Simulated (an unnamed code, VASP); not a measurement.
**Two plane-wave programs on Os3N**

File INCAR:

```
SYSTEM = Os3N
ALGO = Normal
EDIFF = 1E-6
EDIFFG = -0.04
ENCUT = 600
GGA = PE
IBRION = 2
ISIF = 3
ISMEAR = 0
LASPH = .True.
LCHARG = .False.
LREAL = .False.
LWAVE = .False.
NELM = 100
NSW = 90
PREC = Accurate
SIGMA = 0.1
```

File KPOINTS:

```
k-points
0
Gamma
  6 6 6
  0 0 0
```

The input POSCAR:

```
Os3N
1.0
    3.5810919066      0.0000000000      0.0000000000
    0.0000000000      3.5810919066      0.0000000000
    0.0000000000      0.0000000000      3.5810919066
Os N
3 1
Direct
    0.0000000000      0.5000000000      0.5000000000
    0.5000000000      0.0000000000      0.5000000000
    0.5000000000      0.5000000000      0.0000000000
    0.0000000000      0.0000000000      0.0000000000
```

Input for the unnamed code:

```yaml
crystal:
  lattice:
    - [3.5810919066, 0.0, 0.0]
    - [0.0, 3.5810919066, 0.0]
    - [0.0, 0.0, 3.5810919066]
  atoms:
    - { symbol: Os, position: [0.0, 0.5, 0.5] }
    - { symbol: Os, position: [0.5, 0.0, 0.5] }
    - { symbol: Os, position: [0.5, 0.5, 0.0] }
    - { symbol: "N", position: [0.0, 0.0, 0.0] }
basis:
  ecutwfc: 420
kpoints:
  mp_grid: { grid: [6, 6, 6] }
hamiltonian:
  xc: pbe
scf:
  occupations: { method: gaussian, width: 0.1 }
  lower_state_search: "off"
output:
  forces: true
  stress: true
  eigenvalues: true
relax:
  adjacent_minimum: "off"
  f_tol: 0.04
  max_steps: 70
  cell: { stress_tol: 0.4 }
```

Alike in both runs: task relaxation of cell and atoms; functional PBE; k mesh 6 × 6 × 6; occupations gaussian, width 0.1 eV; no spin polarisation.

```csv
,VASP,unnamed code
version,VASP 6.6.1,unnamed code
potentials or method,"VASP PAW PBE potentials, release 64 (Os, N)","scalar-relativistic, plane waves, PAW"
plane-wave cutoff (eV),600,420
valence electrons in the cell,29,53
```

|  | VASP | unnamed code | unnamed code less VASP |
| --- | --- | --- | --- |
| gap on the k mesh at the Fermi level, each at its own relaxed structure (eV) | none | none | - |
| relaxed volume (Å³/atom) | 13.41 | 13.40 | -0.004 |
| relaxed cell length with the largest relative difference (Å) | 3.771 | 3.771 | -0.0004 |
| energy change over the relaxation (meV/atom) | -355 | -344 | +10.6 |

A gap of «none» marks a metal or a gap that the smearing closes. The two sets of potentials don't hold the same shells in valence.

Caveats: the volume moved by over 15 % (VASP). Spin-orbit coupling is left out, which matters for the levels of Os.

How long it took:

|  | unnamed code | VASP |
| --- | --- | --- |
| wall time | 6.5 s | not given |
| run on | 1 thread | 1 core |
| processor | Intel Xeon 6975P-C (Granite Rapids) | AMD EPYC 7R43 (Zen 3) |
| launch command | `dft run input.yaml --threads 1 --pin off --max-ram 2560MiB --backend cpu --events-out ev --progress --plain --runs-dir out` | `mpirun -np 1 vasp_std > vasp.out` |

Each time is that of a single run on a shared host, so it is rough. The unnamed code's time covers its whole relaxation, of 7 steps. The unnamed code was a development build. These times show the scale of the cost.
